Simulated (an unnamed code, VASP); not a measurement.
# Ga2O3 (partly crystallised Ga2O3): VASP beside the unnamed code, part 2 of 2

Wanted: the spread between two codes on one cell, functional and k mesh. Of the first pair: The structure shown is the start of the unnamed-code relaxation below; VASP solves that cell, so the two are compared at the walk's first step.

VASP 6.6.1 and the unnamed code.

So far. Step 3 (VASP: single point, PBE, start cell, pair 1): The run ends at a pressure of 5.95 GPa, with forces up to 0.48 eV/Å.

## 4. Side by side

Known differences besides the potentials themselves: VASP starts from the moments at which the unnamed code ended; the cutoff is 420 eV in the unnamed code and 520 eV in VASP (PREC = Accurate, projectors in real space). Total energies have different zeros and are not compared.

Forces on 10 of the 95 atoms, those with the largest forces and the largest differences (eV/Å; atoms numbered as in POSCAR):

```csv
atom,"unnamed code x, y, z","VASP x, y, z"
Ga2,"-0.025, -0.293, -0.206","-0.031, -0.271, -0.182"
Ga9,"-0.061, -0.134, 0.021","-0.063, -0.170, 0.084"
Ga11,"0.002, 0.361, -0.002","-0.012, 0.356, 0.004"
Ga18,"-0.194, 0.397, 0.055","-0.224, 0.378, 0.027"
Ga22,"0.067, -0.261, 0.072","0.086, -0.256, 0.140"
Ga27,"0.109, -0.302, 0.163","0.056, -0.291, 0.192"
Ga33,"0.133, -0.318, 0.029","0.113, -0.301, 0.024"
Ga35,"0.223, 0.365, -0.184","0.217, 0.390, -0.190"
Ga37,"-0.128, -0.315, 0.270","-0.107, -0.309, 0.287"
O48,"-0.017, 0.083, -0.001","0.027, 0.048, -0.048"
```

The forces differ by 21 meV/Å r.m.s., which is 19.3 % of the r.m.s. force of 0.107 eV/Å (both taken over all components). Moments aren't recorded for both runs of this pair, so they may hold unlike magnetic states. The cell carries a charge of +1 e against a uniform background, so its pressure also hangs on how the neutralising background is counted, and in a defect's cell a gap may be the spacing between its levels.

## 5. The unnamed code: relaxation, PBE

This run makes the geometry at which the two programs are then compared.

The structure compared here is the end of the unnamed-code relaxation.

This is the run of step 2 again, met here at its other cell.

## 6. VASP: single point, PBE, relaxed atoms in a fixed cell, pair 2

The same cell, functional, mesh and smearing now go to VASP, with its own data sets.

The input, INCAR:

```
SYSTEM = Ga2O3
PREC = Accurate
ENCUT = 520
EDIFF = 1E-06
NELM = 200
ISMEAR = -1
SIGMA = 0.01
LREAL = Auto
ALGO = Normal
GGA = PE
NELECT = 835
NBANDS = 488
ISPIN = 2
MAGMOM = 0 -0 0 -0 0 -0 0 0 0 0 -0 0 0 -0 -0 -0 -0 0 -0 0 -0 -0 -0 -0 -0 0 -0 -0 -0 -0 0 -0 -0 -0 -0 -0 -0 0 0 -0 0.04 0 0 0 0 0.01 0 0 -0 0 -0 0.06 0 0 0.01 0.02 0 0.18 0 0 -0 0 -0 0.02 -0 0 0 0.01 0.1 0.02 0 0 0.01 0.01 -0 0 0 0.02 0 0.13 0.03 0 0 0.01 0 0.01 0 0 0 0 0.21 0 0 0 0
LORBIT = 11
LWAVE = .FALSE.
LCHARG = .FALSE.
ISIF = 2
LASPH = .TRUE.
GGA_COMPAT = .FALSE.
NCORE = 2
```

The input, POSCAR:

```
Ga2O3
1.0
    9.8478600000      0.0000000000      0.0000000000
    0.0000000000      9.8478600000      0.0000000000
    0.0000000000      0.0000000000      9.8478600000
Ga O
38 57
Direct
    0.9729100000      0.4622200000      0.2824700000
    0.6093400000      0.6772300000      0.7178100000
    0.0523100000      0.0305100000      0.9577200000
    0.2529400000      0.2333400000      0.7651300000
    0.5129600000      0.2096700000      0.0739400000
    0.7112100000      0.3968500000      0.9183500000
    0.0364000000      0.0883400000      0.2731500000
    0.8492900000      0.2148900000      0.0951100000
    0.2979500000      0.5279200000      0.2382100000
    0.1400300000      0.5390100000      0.5979400000
    0.6674300000      0.9731200000      0.2939800000
    0.3762300000      0.9781600000      0.5858100000
    0.6304800000      0.4658900000      0.2208500000
    0.9008200000      0.8619800000      0.1558900000
    0.7780000000      0.9417400000      0.6163000000
    0.2131100000      0.2795600000      0.1034000000
    0.1938900000      0.2866600000      0.4602800000
    0.3815900000      0.9759400000      0.9497500000
    0.4120000000      0.4716200000      0.9484800000
    0.0863800000      0.0417300000      0.5969400000
    0.1838900000      0.7718000000      0.1001000000
    0.0695100000      0.5006700000      0.8985400000
    0.4540100000      0.7315900000      0.4394000000
    0.0794400000      0.7835000000      0.4042900000
    0.5029200000      0.2327400000      0.4298200000
    0.8802100000      0.6020700000      0.6679600000
    0.8332900000      0.6555900000      0.9860500000
    0.9302100000      0.2591900000      0.7368000000
    0.6852300000      0.4229000000      0.5711100000
    0.3408400000      0.7287700000      0.7461500000
[... 59 atom lines left out ...]
    0.2472000000      0.3818900000      0.6433900000
    0.6965500000      0.7504900000      0.8803800000
    0.4793200000      0.6062400000      0.2717400000
    0.9206300000      0.2715400000      0.2855700000
    0.3228500000      0.1216300000      0.0667100000
    0.9547800000      0.9454900000      0.6912800000
```

The input, KPOINTS:

```
Automatic mesh
0
Gamma
1 1 1
0 0 0
```

Potentials, in the order of the species: Ga_d and O (PBE family, release 64).

Started as:

```
$ mpirun -np 8 vasp_gam
```

Numbers of over 12 decimals in the logs are rounded to 6 here.

The program printed:

```text
[... set-up lines as in an earlier step ...]
 entering main loop
       N       E                     dE             d eps       ncg     rms          rms(c)
DAV:   1     0.246644889006E+05    0.24664E+05   -0.28198E+05  1960   0.371E+03
DAV:   2     0.576255681075E+04   -0.18902E+05   -0.17935E+05  1952   0.107E+03
DAV:   3     0.248466751893E+03   -0.55141E+04   -0.51886E+04  2440   0.395E+02
DAV:   4    -0.546969262705E+03   -0.79544E+03   -0.76922E+03  2168   0.157E+02
DAV:   5    -0.636559290338E+03   -0.89590E+02   -0.88580E+02  3008   0.539E+01BRMIX: very serious problems
 the old and the new charge density differ
 old charge density:   836.00000 new  835.00001
    0.534E+01
DAV:   6    -0.550153774186E+03    0.86406E+02   -0.33926E+02  3560   0.673E+01    0.155E+01
DAV:   7    -0.552445414941E+03   -0.22916E+01   -0.42047E+01  2224   0.133E+01    0.110E+01
DAV:   8    -0.552050578750E+03    0.39484E+00   -0.59190E+00  2816   0.127E+01    0.554E+00
DAV:   9    -0.552192072198E+03   -0.14149E+00   -0.22827E+00  2368   0.779E+00    0.531E+00
[...]
DAV:  19    -0.552070023419E+03   -0.18621E-05   -0.10521E-04  2352   0.427E-02    0.135E-02
DAV:  20    -0.552070024052E+03   -0.63366E-06   -0.31141E-05  2800   0.328E-02    0.696E-03
DAV:  21    -0.552070024052E+03   -0.58208E-10   -0.98997E-06  2184   0.127E-02
   1 F= -.55207002E+03 E0= -.55207002E+03  d E =-.129515E-05  mag=     1.0000
```

Hardware: 8 MPI ranks of AMD EPYC 7R13 (Zen 3), shared host.

OUTCAR, selected parts (step 6):

```text
  Total       32.8969265     29.6447724     32.5628504     15.6342100     32.7258304     -1.5787385
  in kB       55.1874477     49.7316770     54.6270061     26.2277434     54.9004191     -2.6484708
  external PRESSURE =      53.1820436 kB  Pullay stress =       0.0000000 kB

 POSITION                                       TOTAL-FORCE (eV/Angst)
 -----------------------------------------------------------------------------------
      9.58108      4.55188      2.78173        -0.007153      0.032415     -0.006151
      6.00070      6.66927      7.06889        -0.023348      0.019722      0.035060
      0.51514      0.30046      9.43149         0.008454      0.006775      0.002788
      2.49092      2.29790      7.53489         0.043343      0.042766      0.021683
      5.05156      2.06480      0.72815         0.030434     -0.007992      0.012687
      7.00390      3.90812      9.04378        -0.017388      0.037134     -0.013578
      0.35846      0.86996      2.68994        -0.037650      0.007460      0.019177
[...]
3.14157      6.09356      0.53444        -0.032850      0.013890     -0.013539
      0.06086      2.09700      5.31725         0.013097      0.028288     -0.000261
      8.72511      9.26871      9.55981         0.007128      0.009127     -0.015487
      0.85243      9.25187      1.59348         0.035312      0.009400     -0.007736
      7.57714      2.51495      6.22424        -0.026071     -0.032399      0.039367
      6.70915      3.01906      1.12581         0.008983      0.000957      0.018974
[...]
-----------------------------------------------------------------------------------
    total drift:                               -0.013964     -0.028604      0.001299

  FREE ENERGIE OF THE ION-ELECTRON SYSTEM (eV)
  ---------------------------------------------------
  free  energy   TOTEN  =      -552.0700240524 eV

  energy  without entropy=     -552.0700227573  energy(sigma->0) =     -552.07002340

 magnetization (x)
# of ion       s       p       d       tot
------------------------------------------
    1       -0.000   0.000   0.000   0.000
    2       -0.002  -0.002   0.000  -0.004
    3       -0.001   0.001   0.001   0.001
    4       -0.000  -0.000   0.000  -0.000
    5       -0.000   0.000   0.000   0.000
    6       -0.000  -0.000  -0.000  -0.000
    7       -0.000   0.000   0.000  -0.000
    8        0.000   0.000  -0.000   0.000
    9       -0.000   0.000   0.001   0.000
   10       -0.000  -0.000   0.000  -0.000
   11       -0.002  -0.002   0.001  -0.003
   12       -0.000  -0.000   0.001  -0.000
   13       -0.000  -0.000   0.000   0.000
[...]
--------------------------------------------------
tot         -0.010   0.862   0.012   0.863

[... 2 parts as in an earlier step ...]

[... 1 further part left out ...]
[key lines of the parts left out:]
E-fermi :   4.7100
```

The run ends at a pressure of 5.32 GPa, with forces up to 0.10 eV/Å.

## 7. Side by side

What differs besides the data sets and the points named for the pairs above, as far as they apply: site moments are counted in spheres of each program's own size. Total energies have different zeros and are not compared.

Both answers:

```csv
quantity,unnamed code,VASP,difference
total moment (μB),1.00,1.00,0.00
moment on O91 (μB),0.21,0.21,+0.01
moment on O58 (μB),0.18,0.18,0.00
moment on O80 (μB),0.12,0.12,+0.01
moment on O69 (μB),0.10,0.10,0.00
moment on O52 (μB),0.06,0.06,0.00
```

Forces on 8 of the 95 atoms, those with the largest forces and the largest differences (eV/Å; atoms numbered as in POSCAR):

```csv
atom,"unnamed code x, y, z","VASP x, y, z"
Ga9,"-0.006, -0.005, -0.017","-0.013, -0.037, 0.045"
Ga22,"0.016, 0.004, 0.003","0.027, 0.018, 0.069"
Ga27,"-0.035, 0.015, 0.012","-0.086, 0.024, 0.049"
Ga32,"0.010, 0.010, 0.018","0.060, 0.023, 0.042"
Ga35,"-0.039, 0.005, 0.046","-0.042, 0.032, 0.050"
O48,"0.012, 0.009, -0.012","0.054, -0.029, -0.056"
O63,"-0.010, -0.019, 0.005","-0.003, -0.075, 0.040"
O66,"0.012, 0.011, 0.008","0.057, -0.035, 0.011"
```

The forces differ by 21 meV/Å r.m.s., which is 85.3 % of the r.m.s. force of 0.024 eV/Å (both taken over all components). The cell carries a charge of +1 e against a uniform background, so its pressure also hangs on how the neutralising background is counted, and in a defect's cell a gap may be the spacing between its levels.

## 8. Summary of results

| Quantity | Value |
| --- | --- |
| r.m.s. force difference (single point, PBE, start cell, pair 1) | 21 meV/Å |
| r.m.s. force difference (single point, PBE, relaxed atoms in a fixed cell, pair 2) | 21 meV/Å |

What this shows: The r.m.s. force difference is 21 meV/Å (single point, PBE, relaxed atoms in a fixed cell, pair 2), beyond the 12 meV/Å picked in this series as the mark of a large difference. What causes the difference of the single point, PBE, start cell, pair 1 pair stays open here. What causes the difference of the single point, PBE, relaxed atoms in a fixed cell, pair 2 pair stays open here. How closely two codes agree says nothing of how well the functional describes the real material.

[Lines on the potential files, build, host, timing and source positions are cut from VASP's logs without a mark.]

[Logs are printed without paths, hosts, clocks, repeated set-up lines and the standing remarks that a program may print on its own settings, such as how far it seeks lower states.]

[Hosts, paths, dates, database ids (printed as entryN), source tags and the programs' standing remarks are cut or masked in the printed files.]

[VASP runs that did not converge can be left out without a line of their own.]
